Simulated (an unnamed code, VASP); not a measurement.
**Cross-check of TiC between VASP and the unnamed code**

Wanted: the spread between two codes on one cell, functional and k mesh. The cell is generated by rule, not measured, and may not be a known phase. The cell is taken from a series of runs on this material, whose earlier steps may have relaxed, scaled, displaced or heated it; both programs get it as it stands.

Method: plane waves, with VASP 6.6.1 beside it; PBEsol, in the unnamed code.

The structure was built from a prototype and need not be the compound's stable phase.

## 1. Starting point

The structure is monoclinic, space group P2_1/m (No. 11). Conventional cell: a = 2.682 Å, b = 5.364 Å, c = 2.682 Å, α = 90.00°, β = 90.00°, γ = 90.00°. Ti has 8 C at 2.26 to 2.38 Å nearest. C has 8 Ti at 2.26 to 2.38 Å nearest. Farther neighbours are not listed.

## 2. VASP: single point, PBEsol, pair 1

A single point takes one fixed geometry, so differences don't come from the geometry; what else differs is listed under the comparison.

Lines of VASP's logs that name or quote its potential files are left out.

INCAR reads:

```
SYSTEM = TiC
PREC = Accurate
ENCUT = 600
EDIFF = 1E-06
NELM = 120
ISMEAR = 1
SIGMA = 0.15
LREAL = .FALSE.
ALGO = Normal
GGA = PS
NBANDS = 22
LASPH = .TRUE.
LORBIT = 11
LWAVE = .FALSE.
LCHARG = .FALSE.
ISIF = 2
GGA_COMPAT = .FALSE.
KPAR = 2
```

POSCAR reads:

```
TiC
1.0
    2.6818219351      0.0000000000      0.0000000000
    0.0000000000      2.6818219351      0.0000000000
    0.0000000000      0.0000000000      5.3636438702
Ti C
2 2
Direct
    0.0108914739      0.0277710738      0.0000000000
    0.9891085261      0.9722289262      0.5000000000
    0.5000000000      0.5000000000      0.2500000000
    0.5000000000      0.5000000000      0.7500000000
```

KPOINTS reads:

```
Automatic mesh
0
Gamma
14 14 8
0 0 0
```

The projector-augmented-wave data sets are Ti_sv and C (PBE family, release 64).

Command:

```
$ mpirun -np 2 vasp_std
```

Numbers of over 12 decimals in the logs are rounded to 6 here.

What it wrote:

```text
[banner, memory and clock lines left out]
running    2 mpi-ranks, on    1 nodes
 distrk:  each k-point on    1 cores,    2 groups
 distr:  one band on    1 cores,    1 groups

 POSCAR found type information on POSCAR TiC
 POSCAR found :  2 types and       4 ions
|                                                                             |
|               ----> ADVICE to this user running VASP <----                  |
|                                                                             |
|     You enforced a specific xc type in the INCAR file but a different       |
|     [... a line on the potential file left out ...]
|     I HOPE YOU KNOW WHAT YOU ARE DOING!                                     |
|                                                                             |

 LDA part: xc-table for (Slater+PW92), standard interpolation
 POSCAR, INCAR and KPOINTS ok, starting setup
 FFT: planning ... GRIDC
 FFT: planning ... GRID_SOFT
 FFT: planning ... GRID
 WAVECAR not read
 entering main loop
       N       E                     dE             d eps       ncg     rms          rms(c)
DAV:   1     0.359690774919E+03    0.35969E+03   -0.17068E+04 22024   0.197E+03
DAV:   2     0.613266936805E+00   -0.35908E+03   -0.34570E+03 22544   0.529E+02
DAV:   3    -0.437508499265E+02   -0.44364E+02   -0.41121E+02 39588   0.151E+02
DAV:   4    -0.455574149132E+02   -0.18066E+01   -0.17897E+01 27352   0.303E+01
DAV:   5    -0.456537748670E+02   -0.96360E-01   -0.96340E-01 32950   0.613E+00    0.244E+01
DAV:   6    -0.398936112725E+02    0.57602E+01   -0.11508E+02 27296   0.796E+01    0.158E+01
DAV:   7    -0.351158115447E+02    0.47778E+01   -0.28826E+01 28598   0.417E+01    0.714E+00
DAV:   8    -0.350731044345E+02    0.42707E-01   -0.82780E-01 24514   0.714E+00    0.500E+00
DAV:   9    -0.350666367360E+02    0.64677E-02   -0.56156E-01 27746   0.693E+00    0.149E+00
DAV:  10    -0.350486993410E+02    0.17937E-01   -0.19326E-01 29004   0.397E+00    0.493E-01
DAV:  11    -0.350519201975E+02   -0.32209E-02   -0.50048E-02 29558   0.135E+00    0.512E-01
DAV:  12    -0.350476039928E+02    0.43162E-02   -0.17581E-02 30668   0.686E-01    0.508E-02
DAV:  13    -0.350475810161E+02    0.22977E-04   -0.60536E-04 26258   0.234E-01    0.328E-02
DAV:  14    -0.350475785902E+02    0.24259E-05   -0.49004E-05 30546   0.500E-02    0.821E-03
DAV:  15    -0.350475769937E+02    0.15965E-05   -0.30860E-06 23322   0.104E-02    0.253E-03
DAV:  16    -0.350475769342E+02    0.59503E-07   -0.32317E-07 14902   0.425E-03
   1 F= -.35047577E+02 E0= -.35047396E+02  d E =-.542128E-03
```

OUTCAR, selected parts (step 2):

```text
ion  position               nearest neighbor table
   1  0.011  0.028  0.000-   3 2.26   4 2.26   3 2.30   4 2.30   3 2.35   4 2.35   3 2.38   4 2.38
                             2 2.69   2 2.69
   2  0.989  0.972  0.500-   3 2.26   4 2.26   3 2.30   4 2.30   3 2.35   4 2.35   3 2.38   4 2.38
                             1 2.69   1 2.69
   3  0.500  0.500  0.250-   1 2.26   2 2.26   1 2.30   2 2.30   2 2.35   1 2.35   1 2.38   2 2.38

  LATTYP: Found a simple tetragonal cell.
 ALAT       =     2.6818219351
 C/A-ratio  =     2.0000000000

 Subroutine GETGRP returns: Found  4 space group operations
 (whereof  2 operations were pure point group operations)

The static configuration has the point symmetry C_1h.
 The point group associated with its full space group is C_2h.

 Found    500 irreducible k-points:

   k-points           NKPTS =    500   k-points in BZ     NKDIM =    500   number of bands    NBANDS=     22

   dimension x,y,z NGX =    24 NGY =   24 NGZ =   48
   dimension x,y,z NGXF=    48 NGYF=   48 NGZF=   96

   ENCUT  =  600.0 eV  44.10 Ry    6.64 a.u.   5.36  5.36 10.71*2*pi/ulx,y,z

   NELECT =      32.0000    total number of electrons

 k-points in reciprocal lattice and weights: Automatic mesh
   0.00000000  0.00000000  0.00000000       0.001
   0.07142857  0.00000000  0.00000000       0.001
   0.00000000  0.07142857  0.00000000       0.001
   0.14285714  0.00000000  0.00000000       0.001
   0.00000000  0.14285714  0.00000000       0.001
   0.21428571  0.00000000  0.00000000       0.001
   0.00000000  0.21428571  0.00000000       0.001
   0.28571429  0.00000000  0.00000000       0.001
   0.00000000  0.28571429  0.00000000       0.001
[...]
-0.42857143  0.50000000  0.50000000       0.001
   0.50000000  0.50000000  0.50000000       0.001

 average (electrostatic) potential at core
       1 -69.8849       2 -69.8849       3 -44.0800       4 -44.0800

 E-fermi :  10.3623

 k-point     1 :       0.0000    0.0000    0.0000
  band No.  band energies     occupation
    ...
     12       8.6587      2.00000
     13       8.7024      2.00000
     14       9.3375      2.00000
     15       9.3965      2.00000
     16       9.4821      2.00000
     17      11.8612     -0.00000
     18      11.8928     -0.00000
     19      12.0336     -0.00000
     20      13.6939      0.00000
     21      13.7550      0.00000
    ...

 k-point     2 :       0.0714    0.0000    0.0000
  band No.  band energies     occupation
    ...
     12       8.5392      2.00000
     13       8.7432      2.00000
     14       9.1952      2.00000
     15       9.4667      2.00000
     16       9.5589      2.00000
     17      11.6276     -0.00000
     18      11.7166     -0.00000
     19      11.8780     -0.00000
     20      13.7092      0.00000
     21      13.9241      0.00000
    ...

 k-point     3 :       0.0000    0.0714    0.0000
  band No.  band energies     occupation
    ...
     12       8.5494      2.00000
     13       8.7188      2.00000
     14       9.2478      2.00000
     15       9.4124      2.00000
     16       9.5814      2.00000
     17      11.6154     -0.00000
     18      11.6237     -0.00000
     19      11.9699     -0.00000
     20      13.7645      0.00000
     21      13.8781      0.00000
    ...

  Total        0.5207452      0.0290261     -0.3215282     -0.0472106      0.0000000      0.0000000
  in kB       21.6279840      1.2055325    -13.3539520     -1.9607883      0.0000000      0.0000000
  external PRESSURE =       3.1598548 kB  Pullay stress =       0.0000000 kB

  energy-cutoff  :      600.00
  volume of cell :       38.58
      direct lattice vectors                 reciprocal lattice vectors
     2.681821935  0.000000000  0.000000000     0.372880834  0.000000000  0.000000000
     0.000000000  2.681821935  0.000000000     0.000000000  0.372880834  0.000000000
     0.000000000  0.000000000  5.363643870     0.000000000  0.000000000  0.186440417

 POSITION                                       TOTAL-FORCE (eV/Angst)
 -----------------------------------------------------------------------------------
      0.02921      0.07448      0.00000         0.497021      1.036480      0.000000
      2.65261      2.60734      2.68182        -0.497021     -1.036480      0.000000
      1.34091      1.34091      1.34091         0.000000      0.000000     -0.000000
      1.34091      1.34091      4.02273         0.000000      0.000000      0.000000
 -----------------------------------------------------------------------------------
    total drift:                                0.000000      0.000000      0.000000

  FREE ENERGIE OF THE ION-ELECTRON SYSTEM (eV)
  ---------------------------------------------------
  free  energy   TOTEN  =       -35.0475769342 eV

  energy  without entropy=      -35.0470348064  energy(sigma->0) =      -35.04739622

 total charge
# of ion       s       p       d       tot
------------------------------------------
    1        2.208   6.195   2.054  10.457
    2        2.208   6.195   2.054  10.457
    3        0.893   1.409   0.000   2.302
    4        0.893   1.409   0.000   2.302
--------------------------------------------------
tot          6.203  15.207   4.109  25.518

[... 3 further parts left out ...]
```

The run ends at a pressure of 0.32 GPa, with forces up to 1.1 eV/Å.

## 3. The unnamed code: single point, PBEsol, pair 1

The unnamed code runs on its default PAW (the set named soft_2) files.

The same cell, functional, mesh and smearing now go to the unnamed code, which takes its cutoff from its data sets.

input.yaml reads:

```yaml
crystal:
  lattice:
    - [2.6818219351, 0.0, 0.0]
    - [0.0, 2.6818219351, 0.0]
    - [0.0, 0.0, 5.3636438702]
  atoms:
    - { symbol: Ti, position: [0.0108914739, 0.0277710738, 0.0] }
    - { symbol: Ti, position: [-0.0108914739, -0.0277710738, 0.5] }
    - { symbol: C, position: [0.5, 0.5, 0.25] }
    - { symbol: C, position: [0.5, 0.5, 0.75] }
kpoints:
  mp_grid: { grid: [14, 14, 8] }
hamiltonian:
  xc: pbesol
scf:
  occupations: { method: methfessel_paxton, width: 0.15 }
output:
  forces: true
  stress: true
  eigenvalues: true
```

Command:

```
$ dft run input.yaml --threads 4 --pin off --max-ram 7168MiB --backend cpu --events-out ev --progress --plain --runs-dir out
```

What it wrote:

```text
Engine: dft, aarch64-unknown-linux-gnu
Pseudopotentials: kind: paw
Pseudopotential: Ti, paw, valence charge 12, recommended cutoff 420 eV (normal), Ti.paw
Pseudopotential: C, paw, valence charge 4, recommended cutoff 420 eV (normal), C.paw
Functional definition: PBEsol
  exchange = pbesol_x
  correlation = pbesol_c
Crystal: 4 atoms, lattice volume = 38.576 Å³
Basis set: ecut = 420 eV, 757 PW (Γ), exchange–correlation on 36×36×72 points (8 copies of the dense FFT grid, shifted against one another)
Bands: 20, of which v1, the nominal top of the filled ones, is band 16 counted from 1 (15 counted from 0)
Symmetry: 4 space group operations
Space group: P21/m (ITA 11), of the structure as read, at distance tolerance 3.4e-5 Å
k-points: 500 of 1568
Non-local potential: Ti, projectors of the file, l = 0: 3, l = 1: 2, l = 2: 3, l = 3: 1
Non-local potential: C, projectors of the file, l = 0: 2, l = 1: 2, l = 2: 1
PAW form: soft (Blöchl's): semilocal exchange-correlation on the pseudo side does not see the compensation charge
PAW frozen core: Ti, regenerated for the run's functional, and the local potential with it (the file was generated under x = pbe(κ = 0.804, μ = 0.219515), c = pbe(β = 0.066725))
PAW frozen core: C, regenerated for the run's functional, and the local potential with it (the file was generated under x = pbe(κ = 0.804, μ = 0.219515), c = pbe(β = 0.066725))
PAW one-centre angular grid: Ti, 590 points (default); XC on 64 Gauss nodes
PAW one-centre angular grid: C, 110 points (default); XC on 64 Gauss nodes
Initial density: superposition of atomic densities (neutral atoms: chi_scale 0, normalization atom), corrected by the library's trained network
Initial wavefunctions: pseudopotential atomic-orbital guess
Functional: x = pbesol(κ = 0.804, μ = 0.123457), c = pbesol(β = 0.046)
SCF iter   1: F=—  HF=-5440.280790 eV  |F-HF|=—  |Δ(HF+E_count)|=         —  Δρ=1.45e-2  dr2=9.33e-2  ethr=1.77e-3  ⟨swp⟩=4.3  Hψ=38433  notcnv=0
preconditioner: auto → Kerker (q_TF=auto, 2.645 Å⁻¹)  [metal: Δε(μ)=0.002 eV  Ē_g=6.096 eV  σ=0.150 eV  W_gap=0.01  n_scr=16 (ndim 8)  ℏωp=23.9 eV  f_vac=0.000  D(μ)=4.68/eV (n_scr^D=60)]
SCF iter   2: F=—  HF=-5440.267010 eV  |F-HF|=—  |Δ(HF+E_count)|=   1.38e-2  S|Δr|=    0.00e0  Δρ=6.38e-3  dr2=1.59e-2  ethr=2.91e-4  ⟨swp⟩=1.0  Hψ=14000  notcnv=0
SCF iter   3: F=—  HF=-5440.264258 eV  |F-HF|=—  |Δ(HF+E_count)|=   2.75e-3  S|Δr|=    0.00e0  Δρ=1.10e-3  dr2=2.43e-4  ethr=4.98e-5  ⟨swp⟩=2.0  Hψ=12840  notcnv=0
SCF iter   4: F=—  HF=-5440.264262 eV  |F-HF|=—  |Δ(HF+E_count)|=   3.50e-6  S|Δr|=    0.00e0  Δρ=1.84e-4  dr2=8.39e-6  ethr=7.59e-7  ⟨swp⟩=2.3  Hψ=13419  notcnv=0
SCF iter   5: F=—  HF=-5440.264298 eV  |F-HF|=—  |Δ(HF+E_count)|=   3.58e-5  S|Δr|=    0.00e0  Δρ=5.22e-5  dr2=6.91e-7  ethr=2.62e-8  ⟨swp⟩=3.0  Hψ=18489  notcnv=0
SCF iter   6: F=-5440.264298 eV  HF=-5440.264298 eV  |F-HF|=2.00e-8  |Δ(HF+E_count)|=   3.30e-8  S|Δr|=    0.00e0  Δρ=9.10e-6  dr2=3.32e-8  ethr=3.13e-10  ⟨swp⟩=5.0  Hψ=37821  notcnv=0
SCF 1 converged in 6 iterations: F = -5440.264298 eV  dr2 = 3.32e-8
  greatest PAW one-centre occupation: 0.999 electrons in one spin orbital (limit 2), on the Ti atom at site 1 (counted from 0), in its partial waves of l = 0
SCF converged after 6 iterations
Stability not checked: this state was not tested for a lower state beside it, because cold or Methfessel-Paxton smearing, or corrected tetrahedra, fill the levels in a way that the test cannot read (fill_not_monotonic; see scf.lower_state_search)
Free energy (F): -5440.264298 eV
Harris-Foulkes:  -5440.264298 eV  (|F-HF|=2.00e-8)
Internal energy: -5440.263831 eV  (E = F + TS)
E sigma→0 (E₀):  -5440.264181 eV
Entropy (-TS):   -0.000466 eV (-0.117 meV/atom)
Fermi energy:    15.928260 eV
Step filling:    the computed levels leave a gap of 0.0000 eV = 0.0 smearing widths at the electron count; against every level under it full and every level over it empty, smearing changes F+E_penalty+E_count by +0.051 meV and its σ→0 estimate by +0.167 meV
--- Per-component energies (eV) ---
  E_band       = -180.110103
  E_kinetic    = 724.520179
  E_local      = -1462.535555  (includes V_loc(G=0)·N_el)
  E_nonlocal   = 71.304512
  E_hartree    = 602.682556
  E_xc         = -291.918303
  E_vxc        = -365.911109  (∫ρ·V_xc dr)
  E_paw        = -2234.275937  (= ΣΔE_a)
  E_vpaw       = -352.855359  (= ΣTr[D̂ρ^β])
  E_aug_tail   = 0.000184  (compensation charges beyond the density's cutoff)
  E_ewald      = -2850.362437
  E_core_change = 0.320970  (= ΣΔE_core)
  E_smearing   = -0.000466  (= −TS)
  E_closure    = -0.000000  (closes the sum)
  Σ components = -5440.264298   (vs F -5440.264298, Δ=0.00e0)
--- Forces (eV/Å), atoms counted from 1 ---
  atom   1  Ti     0.49771871     1.03762070     0.00000000
  atom   2  Ti    -0.49771871    -1.03762070     0.00000000
  atom   3  C     -0.00000000     0.00000000     0.00000000
  atom   4  C     -0.00000000     0.00000000     0.00000000
  max |Σ_I F_I| component: 2.22e-16 eV/Å
--- Stress (GPa, compression-positive) ---
        1.931963      -0.191294       0.000000
       -0.191294      -0.111387       0.000000
        0.000000       0.000000      -1.551891
  P = ⅓ Tr σ = 0.0896 GPa (0.896 kbar)
--- Band table (eV; the first three rows and the last of 500) ---
  k-point 0: bands = [... 12 lower, 14.2666, 14.9003, 14.9591, 15.0470, 17.4237, 17.4550, 17.5959, 19.2734]
  k-point 1: bands = [... 12 lower, 14.2514, 14.9636, 15.0070, 15.0326, 17.2171, 17.3797, 17.4316, 19.3657]
  k-point 2: bands = [... 12 lower, 14.3161, 14.8971, 15.1459, 15.2345, 16.7699, 16.9241, 17.4806, 19.3872]
  k-point 499: bands = [... 12 lower, 11.3068, 11.3068, 14.3862, 14.3862, 17.4193, 17.4193, 19.8356, 19.8356]
```

Wall time 4.7 s (4 threads of Arm Neoverse V1, shared host); peak memory 0.58 GiB.

The run ends at a pressure of 0.09 GPa, with forces up to 1.2 eV/Å.

## 4. Comparison

Known differences besides the potentials themselves: the cutoff is 420 eV in the unnamed code and 600 eV in VASP; the unnamed code makes its cores anew for this functional, VASP keeps those of its PBE data sets. Total energies have different zeros and are not compared.

Compared:

```
      quantity  unnamed  VASP  difference
pressure (GPa)    0.09  0.32       -0.23
```

Forces (eV/Å; atoms numbered as in POSCAR):

```
atom        unnamed x, y, z           VASP x, y, z
 Ti1    0.498, 1.038, 0.000    0.497, 1.036, 0.000
 Ti2  -0.498, -1.038, 0.000  -0.497, -1.036, 0.000
  C3    0.000, 0.000, 0.000    0.000, 0.000, 0.000
  C4    0.000, 0.000, 0.000    0.000, 0.000, 0.000
```

The forces differ by 0.6 meV/Å r.m.s., which is 0.1 % of the r.m.s. force of 0.469 eV/Å (both taken over all components).

## 5. VASP: single point, PBEsol, pair 2

With cell and atoms fixed, the geometry can't cause a difference; cores, projectors, grids and the points listed under the comparison can.

INCAR is that of step 2.

Edit POSCAR of step 2 so:

```diff
@@ -8,4 +8,4 @@
 Direct
-    0.0108914739      0.0277710738      0.0000000000
-    0.9891085261      0.9722289262      0.5000000000
+    0.0190600794      0.0485993792      0.0000000000
+    0.9809399206      0.9514006208      0.5000000000
     0.5000000000      0.5000000000      0.2500000000
```

KPOINTS is that of step 2.

Command:

```
$ mpirun -np 2 vasp_std
```

What it wrote:

```text
[banner, memory and clock lines left out]
running    2 mpi-ranks, on    1 nodes
[...]
[... a notice as in an earlier step ...]

 LDA part: xc-table for (Slater+PW92), standard interpolation
 POSCAR, INCAR and KPOINTS ok, starting setup
[...]
entering main loop
       N       E                     dE             d eps       ncg     rms          rms(c)
DAV:   1     0.356579684494E+03    0.35658E+03   -0.16771E+04 22024   0.196E+03
DAV:   2     0.606737020214E+00   -0.35597E+03   -0.34256E+03 22586   0.528E+02
DAV:   3    -0.438356204488E+02   -0.44442E+02   -0.41476E+02 39586   0.150E+02
DAV:   4    -0.456317146615E+02   -0.17961E+01   -0.17841E+01 27326   0.307E+01
[...]
DAV:  13    -0.352061512020E+02    0.32186E-05   -0.28148E-04 28250   0.172E-01    0.375E-02
DAV:  14    -0.352061450715E+02    0.61305E-05   -0.24490E-05 29950   0.355E-02    0.536E-03
DAV:  15    -0.352061446239E+02    0.44765E-06   -0.11943E-06 17132   0.110E-02
   1 F= -.35206145E+02 E0= -.35206320E+02  d E =0.527135E-03
```

From OUTCAR (step 5):

```text
  Total        1.1630562     -0.2044942     -0.4401936     -0.0217434      0.0000000      0.0000000
  in kB       48.3049332     -8.4932078    -18.2824542     -0.9030626      0.0000000      0.0000000
  external PRESSURE =       7.1764237 kB  Pullay stress =       0.0000000 kB

 POSITION                                       TOTAL-FORCE (eV/Angst)
 -----------------------------------------------------------------------------------
      0.05112      0.13033      0.00000         0.634203      1.288922      0.000000
      2.63071      2.55149      2.68182        -0.634203     -1.288922      0.000000
      1.34091      1.34091      1.34091        -0.000000      0.000000     -0.000000
      1.34091      1.34091      4.02273         0.000000      0.000000      0.000000
 -----------------------------------------------------------------------------------
    total drift:                                0.000000     -0.000000      0.000000

  FREE ENERGIE OF THE ION-ELECTRON SYSTEM (eV)
  ---------------------------------------------------
  free  energy   TOTEN  =       -35.2061446239 eV

  energy  without entropy=      -35.2066717585  energy(sigma->0) =      -35.20632034

[... 2 parts as in an earlier step ...]

[... 1 further part left out ...]
[key lines of the parts left out:]
E-fermi :  10.3947
```

The run ends at a pressure of 0.72 GPa, with forces up to 1.4 eV/Å.

[end of part 1 of 2]

[Lines on the potential files, build, host, timing and source positions are cut from VASP's logs without a mark.]

[Logs are printed without paths, hosts, clocks, repeated set-up lines and the standing remarks that a program may print on its own settings, such as how far it seeks lower states.]

[Hosts, paths, dates, database ids (printed as entryN), source tags and the programs' standing remarks are cut or masked in the printed files.]

[VASP runs that did not converge can be left out without a line of their own.]
